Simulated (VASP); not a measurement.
Set up this calculation in VASP 6.6.1, as the native input.

```yaml
Task: single point
Functional: PBE
Dispersion: D3(BJ)
Potentials_or_basis: VASP PAW PBE potentials, release 64 (Zr_sv, S, Se)
Cutoff: 520 eV
k_mesh: 9 × 9 × 1
Occupations: gaussian, width 0.02 eV
Spin: no spin polarisation
Dipole_correction: yes
Further_INCAR_settings: ALGO = Fast; EDIFF = 1e-06; NBANDS = 19
```

The structure of ZrSeS lies in POSCAR:

```
ZrSeS
1.0
    3.7015346297      0.0000000000      0.0000000000
   -1.8507673148      3.2056230224      0.0000000000
    0.0000000000      0.0000000000     32.0000000000
Zr S Se
1 1 1
Direct
    0.0000000000      0.0000000000      0.5025686319
    0.3333333333      0.6666666667      0.5463415540
    0.6666666667      0.3333333333      0.4510898141
```

The cell was built by a generator and needn't be a form met in nature.

One way to write it, as run:

INCAR

```
SYSTEM = ZrSeS
PREC = Accurate
ENCUT = 520
EDIFF = 1E-6
ISMEAR = 0
SIGMA = 0.02
LREAL = .False.
LASPH = .True.
NELM = 100
ALGO = Fast
ISIF = 2
LWAVE = .False.
LCHARG = .True.
LDIPOL = .True.
IDIPOL = 3
DIPOL = 0.5 0.5 0.500
GGA = PE
IVDW = 12
LELF = .True.
LVHAR = .True.
LVACPOTAV = .True.
NBANDS = 19
```

KPOINTS

```
Automatic mesh
0
Gamma
  9 9 1
  0 0 0
```

Potentials or basis: VASP PAW PBE potentials, release 64 (Zr_sv, S, Se).

Run with:

```console
$ cat potpaw_PBE.64/Zr_sv/POTCAR potpaw_PBE.64/S/POTCAR potpaw_PBE.64/Se/POTCAR > POTCAR
$ mpirun -np 1 vasp_std > vasp.out
```

It gave:

```yaml
Largest_force: 0.017 eV/Å
Band_gap_on_the_k_mesh: 0.64 eV, indirect (least direct gap 1.24 eV)
Dispersion_energy_per_atom: -0.259 eV
Ionisation_potential_of_the_upper_face: 5.76 eV
```

Run time: 2.9 min on 1 thread of Intel(R) Xeon(R) Platinum 8259CL CPU @ 2.50GHz (Skylake/Cascade Lake) (shared host), peak memory 0.51 GiB.
